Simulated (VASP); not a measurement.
# CaPb (Fm-3m) in VASP: notebook

The runs below take CaPb through relaxation of cell and atoms, with r2SCAN.

All numbers are computed with VASP 6.6.1; they aren't measurements. Logs are shortened: lines on timing, memory, paths and dates and some standing lists are left out, and cuts for length are marked.

### 1 The cell of the first run

Symmetry: Fm-3m, No. 225, cubic system. Conventional cell: a = 6.180 Å, b = 6.180 Å, c = 6.180 Å, α = 90.00°, β = 90.00°, γ = 90.00°. Within 4.1 Å of Ca (site symmetry m-3m) lie 6 Pb at 3.09 Å. Within 4.1 Å of Pb (site symmetry m-3m) lie 6 Ca at 3.09 Å.

### 2 Relaxation of cell and atoms, r2SCAN, target pressure 10 GPa, at which the enthalpy is minimised

The input, POSCAR:

```
CaPb
1.0
    0.0000000000      3.0900000000      3.0900000000
    3.0900000000      0.0000000000      3.0900000000
    3.0900000000      3.0900000000      0.0000000000
Ca Pb
1 1
Direct
    0.0000000000      0.0000000000      0.0000000000
    0.5000000000      0.5000000000      0.5000000000
```

The input, INCAR.step1:

```
SYSTEM = CaPb
ALGO = Normal ; EDIFF = 1E-5
EDIFFG = -0.005 ; ENCUT = 550
GGA = PE ; GGA_COMPAT = .False.
IBRION = 2 ; ISIF = 3
ISMEAR = -1 ; LASPH = .True.
LCHARG = .False. ; LREAL = .False.
LWAVE = .True. ; NELM = 120
NELMIN = 4 ; NSW = 100
PREC = Accurate ; SIGMA = 0.1
```

The input, INCAR.step2:

```
SYSTEM = CaPb
ALGO = Normal ; EDIFF = 1E-7
EDIFFG = -0.03 ; ENCUT = 550
GGA_COMPAT = .False. ; IBRION = 2
ISIF = 3 ; ISMEAR = -1
ISTART = 1 ; LASPH = .True.
LCHARG = .False. ; LMIXTAU = .True.
LREAL = .False. ; LWAVE = .False.
METAGGA = R2SCAN ; NELM = 120
NELMIN = 4 ; NSW = 80
PREC = Accurate ; PSTRESS = 100.0
SIGMA = 0.1
```

The input, KPOINTS:

```
k-points
0
Gamma
  6 6 6
  0 0 0
```

Potentials or basis: VASP PAW PBE potentials, release 64 (Ca_sv, Pb_d).

Launch:

```console
> cat potpaw_PBE.64/Ca_sv/POTCAR potpaw_PBE.64/Pb_d/POTCAR > POTCAR
> cp INCAR.step1 INCAR
> mpirun -np 1 vasp_std > vasp.out
> cp INCAR.step2 INCAR
> mpirun -np 1 vasp_std > vasp.out
```

OUTCAR:

```text
SYSTEM = CaPb
   EDIFF = 1E-7
   EDIFFG = -0.03
   ENCUT = 550
   IBRION = 2
   ISIF = 3
   ISMEAR = -1
   ISTART = 1
   LASPH = .True.
   LREAL = .False.
   METAGGA = R2SCAN
   NELM = 120
   NELMIN = 4
   NSW = 80
   PREC = Accurate
   PSTRESS = 100.0

 ion  position               nearest neighbor table
   1  0.000  0.000  0.000-   2 3.09   2 3.09   2 3.09   2 3.09   2 3.09   2 3.09
   2  0.500  0.500  0.500-   1 3.09   1 3.09   1 3.09   1 3.09   1 3.09   1 3.09

  LATTYP: Found a face centered cubic cell.
 ALAT       =     6.1800000000

  Lattice vectors:

 A1 = (   0.0000000000,   3.0900000000,   3.0900000000)
 A2 = (   3.0900000000,   0.0000000000,   3.0900000000)
 A3 = (   3.0900000000,   3.0900000000,   0.0000000000)

Analysis of symmetry for initial positions (statically):
=====================================================================
 Subroutine PRICEL returns:
 Original cell was already a primitive cell.

 Routine SETGRP: Setting up the symmetry group for a
 face centered cubic supercell.

 Subroutine GETGRP returns: Found 48 space group operations
 (whereof 48 operations were pure point group operations)
 out of a pool of 48 trial point group operations.

The static configuration has the point symmetry O_h .

Analysis of symmetry for dynamics (positions and initial velocities):
=====================================================================
 Subroutine PRICEL returns:
 Original cell was already a primitive cell.

 Routine SETGRP: Setting up the symmetry group for a
 face centered cubic supercell.

 Subroutine GETGRP returns: Found 48 space group operations
 (whereof 48 operations were pure point group operations)
 out of a pool of 48 trial point group operations.

The dynamic configuration has the point symmetry O_h .

 Subroutine INISYM returns: Found 48 space group operations
 (whereof 48 operations are pure point group operations),
 and found     1 'primitive' translations

----------------------------------------------------------------------------------------

                                     Primitive cell

  volume of cell :      59.0073

  direct lattice vectors                    reciprocal lattice vectors
     0.000000000  3.090000000  3.090000000    -0.161812298  0.161812298  0.161812298
     3.090000000  0.000000000  3.090000000     0.161812298 -0.161812298  0.161812298
     3.090000000  3.090000000  0.000000000     0.161812298  0.161812298 -0.161812298

  length of vectors
     4.369919908  4.369919908  4.369919908     0.280267121  0.280267121  0.280267121

  position of ions in fractional coordinates (direct lattice)
     0.000000000  0.000000000  0.000000000
     0.500000000  0.500000000  0.500000000

  ion indices of the primitive-cell ions
   primitive index   ion index
                 1           1
                 2           2

----------------------------------------------------------------------------------------

 KPOINTS: k-points

Automatic generation of k-mesh.
 Grid dimensions read from file:
 generate k-points for:    6    6    6

 Generating k-lattice:

  Cartesian coordinates                     Fractional coordinates (reciprocal lattice)
    -0.026968716  0.026968716  0.026968716     0.166666667  0.000000000  0.000000000
     0.026968716 -0.026968716  0.026968716     0.000000000  0.166666667  0.000000000
     0.026968716  0.026968716 -0.026968716     0.000000000  0.000000000  0.166666667

  Length of vectors
     0.046711187  0.046711187  0.046711187

  Shift w.r.t. Gamma in fractional coordinates (k-lattice)
     0.000000000  0.000000000  0.000000000

 Subroutine IBZKPT returns following result:
 ===========================================

 Found     16 irreducible k-points:

 Following reciprocal coordinates:
            Coordinates               Weight
  0.000000  0.000000  0.000000      1.000000
  0.166667  0.000000  0.000000      8.000000
  0.333333  0.000000  0.000000      8.000000
  0.500000  0.000000  0.000000      4.000000
  0.166667  0.166667  0.000000      6.000000
  0.333333  0.166667  0.000000     24.000000
[... 8 lines left out ...]
 -0.333333  0.333333  0.166667     24.000000
 -0.333333  0.500000  0.166667     12.000000
   k-points           NKPTS =     16   k-points in BZ     NKDIM =     16   number of bands    NBANDS=     16
   number of dos      NEDOS =    301   number of ions     NIONS =      2
   total plane-waves  NPLWV =  46656
   dimension x,y,z NGX =    36 NGY =   36 NGZ =   36
   dimension x,y,z NGXF=    72 NGYF=   72 NGZF=   72
   ions per type =               1   1
   NGX,Y,Z   is equivalent  to a cutoff of  13.70, 13.70, 13.70 a.u.
   NGXF,Y,Z  is equivalent  to a cutoff of  27.39, 27.39, 27.39 a.u.
 SYSTEM =  CaPb
   PREC   = accura    normal or accurate (medium, high low for compatibility)
   ISTART =      1    job   : 0-new  1-cont  2-samecut
   ICHARG =      0    charge: 1-file 2-atom 10-const
   ISPIN  =      1    spin polarized calculation?
   LNONCOLLINEAR =      F non collinear calculations
   LSORBIT =      F    spin-orbit coupling
   LASPH  =      T    aspherical Exc in radial PAW
   ENCUT  =  550.0 eV  40.42 Ry    6.36 a.u.   8.36  8.36  8.36*2*pi/ulx,y,z
   NELM   =    120;   NELMIN=  4; NELMDL=  0     # of ELM steps
   EDIFF  = 0.1E-06   stopping-criterion for ELM
   LREAL  =      F    real-space projection
   EDIFFG = -.3E-01   stopping-criterion for IOM
   NSW    =     80    number of steps for IOM
   IBRION =      2    ionic relax: 0-MD 1-quasi-New 2-CG
   NFREE  =      1    steps in history (QN), initial steepest desc. (CG)
   ISIF   =      3    stress and relaxation
   ISYM   =      2    0-nonsym 1-usesym 2-fastsym
   POTIM  = 0.5000    time-step for ionic-motion
   TEBEG  =    0.0;   TEEND  =   0.0 temperature during run
   PSTRESS=  100.0 pullay stress
   NELECT =      24.0000    total number of electrons
   NUPDOWN=      -1.0000    fix difference up-down
   EMIN   =  10.00;   EMAX   =-10.00  energy-range for DOS
   EFERMI =   0.00;   METHOD = LEGACY
   ISMEAR =    -1;   SIGMA  =   0.10  broadening in eV -4-tet -1-fermi 0-gaus
   EFERMI_NEDOS =   21; number of points for ismear=-14 and -15
   IALGO  =     38    algorithm
   IMIX   =      4    mixing-type and parameters
     AMIX     =   0.40;   BMIX     =  1.00
     AMIX_MAG =   1.60;   BMIX_MAG =  1.00
  volume/ion in A,a.u.               =      29.50       199.10
  Fermi-wavevector in a.u.,A,eV,Ry     =   1.212951  2.292146 20.017590  1.471251
  Thomas-Fermi vector in A             =   2.348419
   LORBIT       =      0    0 simple, 1 ext, 2 COOP (PROOUT), +10 PAW based schemes
   METAGGA = R2SCAN    functional components
   LHFCALC =     F    Hartree Fock is set to
   AEXX    =    0.0000 exact exchange contribution
   IVDW    =     0    specifies the selected vdW correction
   LEPSILON=     F    determine dielectric tensor
   LRPA    =     F    only Hartree local field effects (RPA)
 conjugate gradient relaxation of ions
 non-spin polarized calculation
  energy-cutoff  :      550.00
  volume of cell :       59.01
 maximum number of plane-waves:      1759
 NGX is ok and might be reduce to    36
   NGX = 17   NGY = 17   NGZ = 17

--------------------------------------- Ionic step        1  -------------------------------------------

 number of electron      24.0000002 magnetization

 Free energy of the ion-electron system (eV)
  ---------------------------------------------------
  ext. energy  EPLUGINS =         0.00000000
  ---------------------------------------------------
  free energy    TOTEN  =       -63.64169452 eV

  energy without entropy =      -63.54953255  energy(sigma->0) =      -63.59561353

------------------------ aborting loop because EDIFF is reached ----------------------------------------

  FORCE on cell =-STRESS in cart. coord.  units (eV):
  Direction    XX          YY          ZZ          XY          YZ          ZX
  --------------------------------------------------------------------------------------
  -------------------------------------------------------------------------------------
  Total        2.4078677      2.4078677      2.4078677      0.0000000      0.0000000      0.0000000
  in kB       65.3789236     65.3789236     65.3789236      0.0000000      0.0000000      0.0000000
  external PRESSURE =     -34.6210764 kB  Pullay stress =     100.0000000 kB

 VOLUME and BASIS-vectors are now :
 -----------------------------------------------------------------------------
  energy-cutoff  :      550.00
  volume of cell :       59.01
      direct lattice vectors                 reciprocal lattice vectors
     0.000000000  3.090000000  3.090000000    -0.161812298  0.161812298  0.161812298
     3.090000000  0.000000000  3.090000000     0.161812298 -0.161812298  0.161812298
     3.090000000  3.090000000  0.000000000     0.161812298  0.161812298 -0.161812298
[... 46 lines left out ...]
  FREE ENERGIE OF THE ION-ELECTRON SYSTEM (eV)
  ---------------------------------------------------
  free  energy   TOTEN  =       -63.3338982455 eV

  energy  without entropy=      -63.2449384866  energy(sigma->0) =      -63.28941837

  enthalpy is  TOTEN    =       -59.9804348401 eV   P V=        3.3534634054

--------------------------------------- Ionic step        3  -------------------------------------------

 number of electron      23.9999998 magnetization

 Free energy of the ion-electron system (eV)
  ---------------------------------------------------
  ext. energy  EPLUGINS =         0.00000000
  ---------------------------------------------------
  free energy    TOTEN  =       -63.47360862 eV

  energy without entropy =      -63.38344706  energy(sigma->0) =      -63.42852784

 E-fermi :   5.4217     XC(G=0): -10.4725

 val. band max:        5.4153244605   @ k =   0.5000   0.3333   0.1667
 cond. band min:       5.4615871853   @ k =  -0.3333   0.3333   0.0000
 fundamental gap:      0.0462627248
 Fermi energy:         5.4217434668

 k-point     1 :       0.0000    0.0000    0.0000
  band No.  band energies     occupation
      1     -36.9455      2.00000
      2     -17.1260      2.00000
      3     -17.1260      2.00000
      4     -17.1260      2.00000
      5     -11.9075      2.00000
      6     -11.9075      2.00000
[... 8 lines left out ...]
     15       8.4817      0.00000
     16       8.4817      0.00000
[... 305 lines left out ...]
 POSITION                                       TOTAL-FORCE (eV/Angst)
 -----------------------------------------------------------------------------------
      0.00000      0.00000      0.00000         0.000000     -0.000000      0.000000
      3.03148      3.03148      3.03148        -0.000000      0.000000     -0.000000
 -----------------------------------------------------------------------------------
    total drift:                                0.000000      0.000000      0.000000

  FREE ENERGIE OF THE ION-ELECTRON SYSTEM (eV)
  ---------------------------------------------------
  free  energy   TOTEN  =       -63.4736086249 eV

  energy  without entropy=      -63.3834470613  energy(sigma->0) =      -63.42852784

  enthalpy is  TOTEN    =       -59.9959649990 eV   P V=        3.4776436259

 reached required accuracy - stopping structural energy minimisation
```

Wall time 2.1 min (1 thread of Intel Xeon 6975P-C (Granite Rapids), shared host); peak memory 0.23 GiB.

Results:

```yaml
Free_energy: -63.4736 eV
Relaxed_volume: 27.86 Å³/atom
Relaxed_cell: a = 4.287 Å, b = 4.287 Å, c = 4.287 Å, α = 60.00°, β = 60.00°, γ = 60.00°
Space_group_after_relaxing_to_0.1_Å: Fm-3m (No. 225)
Energy_change_on_relaxing_the_run_minimises_the_enthalpy: +84.0 meV/atom
Ionic_steps: 3
Pressure_after_relaxing: 10.0 GPa
Band_gap_on_the_k_mesh: zero (bands 12 and 13 overlap by 3.41 eV)
```

The path:
```tsv
step	energy change (eV)	largest force (eV/Å)	pressure (GPa)	volume (Å³)
1	0.0000	0.0000	6.54	59.01
2	0.3078	0.0000	12.58	53.73
3	0.1681	0.0000	10.00	55.72
```

Final structure:
```cif
data_structure
_symmetry_space_group_name_H-M 'P 1'
_symmetry_Int_Tables_number 1
_cell_length_a 4.2872
_cell_length_b 4.2872
_cell_length_c 4.2872
_cell_angle_alpha 60.000
_cell_angle_beta 60.000
_cell_angle_gamma 60.000
_cell_volume 55.72
loop_
_atom_site_label
_atom_site_type_symbol
_atom_site_fract_x
_atom_site_fract_y
_atom_site_fract_z
_atom_site_occupancy
Ca1 Ca 0.00000 0.00000 0.00000 1
Pb1 Pb 0.50000 0.50000 0.50000 1
```

Caveat: the cell is relaxed towards a set pressure, so the run minimises the enthalpy, not the energy; the PAW data sets were made with another functional, which shifts forces and pressure a little; spin-orbit coupling is left out, which moves the levels of the heavy elements.

### 3 Relaxation of cell and atoms, r2SCAN, target pressure 20 GPa, at which the enthalpy is minimised

POSCAR is that of step 2.

The input, INCAR.step1:

```
PREC = Accurate ; ENCUT = 550
ISMEAR = -1 ; SIGMA = 0.1
LREAL = False ; LASPH = True
NELM = 120 ; GGA = PE
ALGO = Normal ; EDIFF = 1E-5
LWAVE = True ; LCHARG = False
GGA_COMPAT = False ; IBRION = 2
ISIF = 3 ; EDIFFG = -0.005
NELMIN = 4 ; NSW = 100
```

The input, INCAR.step2:

```
PREC = Accurate ; ENCUT = 550
EDIFF = 1E-7 ; ISMEAR = -1
SIGMA = 0.1 ; LREAL = False
LASPH = True ; NELM = 120
ALGO = Normal ; ISIF = 3
LWAVE = False ; LCHARG = False
METAGGA = R2SCAN ; LMIXTAU = True
IBRION = 2 ; NSW = 80
EDIFFG = -0.03 ; PSTRESS = 200.0
ISTART = 1 ; GGA_COMPAT = False
NELMIN = 4
```

The input, KPOINTS:

```
regular mesh
0
Gamma
  6 6 6
```

Potentials or basis: VASP PAW PBE potentials, release 64 (Ca_sv, Pb_d).

Launch:

```console
> cat potpaw_PBE.64/Ca_sv/POTCAR potpaw_PBE.64/Pb_d/POTCAR > POTCAR
> cp INCAR.step1 INCAR
> mpirun -np 1 vasp_std > vasp.out
> cp INCAR.step2 INCAR
> mpirun -np 1 vasp_std > vasp.out
```

Run time: 2.8 min. Hardware: 1 thread of Intel Xeon 6975P-C (Granite Rapids), shared host; peak memory 0.23 GiB.

Results (log left out):

* Free energy: -62.9046 eV
* Relaxed volume: 24.72 Å³/atom
* Relaxed cell: a = 4.119 Å, b = 4.119 Å, c = 4.119 Å, α = 60.00°, β = 60.00°, γ = 60.00°
* Space group after relaxing (to 0.1 Å): Fm-3m (No. 225)
* Energy change on relaxing (the run minimises the enthalpy): +368.5 meV/atom
* Ionic steps: 4
* Pressure after relaxing: 19.9 GPa
* Band gap on the k mesh: zero (bands 12 and 13 overlap by 3.70 eV)

The path:
| step | energy change (eV) | largest force (eV/Å) | pressure (GPa) | volume (Å³) |
| --- | --- | --- | --- | --- |
| 1 | 0.0000 | 0.0000 | 6.54 | 59.01 |
| 2 | 2.5872 | 0.0000 | 48.93 | 40.27 |
| 3 | 0.6978 | 0.0000 | 19.23 | 49.75 |
| 4 | 0.7371 | 0.0000 | 19.88 | 49.43 |

Final structure:
```yaml
crystal:
  lattice:
    - [0.00000, 2.91289, 2.91289]
    - [2.91289, 0.00000, 2.91289]
    - [2.91289, 2.91289, 0.00000]
  atoms:
    - { symbol: Ca, position: [0.00000, 0.00000, 0.00000] }
    - { symbol: Pb, position: [0.50000, 0.50000, 0.50000] }
```

Levels at points of the mesh, in eV from the Fermi level:
| k point | band 9 | band 10 | band 11 | band 12 | band 13 | band 14 |
| --- | --- | --- | --- | --- | --- | --- |
| (0.00, 0.00, 0.00) | -17.40 | -10.72 | 3.14 | 3.14 | 3.14 | 3.33 |
| (0.50, 0.00, 0.00) | -17.33 | -8.64 | -3.87 | -0.13 | -0.13 | 4.80 |
| (0.50, 0.50, 0.00) | -17.30 | -8.83 | -2.72 | 0.66 | 0.66 | 1.11 |

Caveat: the cell is relaxed towards a set pressure, so the run minimises the enthalpy, not the energy; the volume moved by over 15 % at a fixed basis, so the end points are rough; the PAW data sets were made with another functional, which shifts forces and pressure a little; spin-orbit coupling is left out, which moves the levels of the heavy elements.

(Continued in part 2 of 2.)
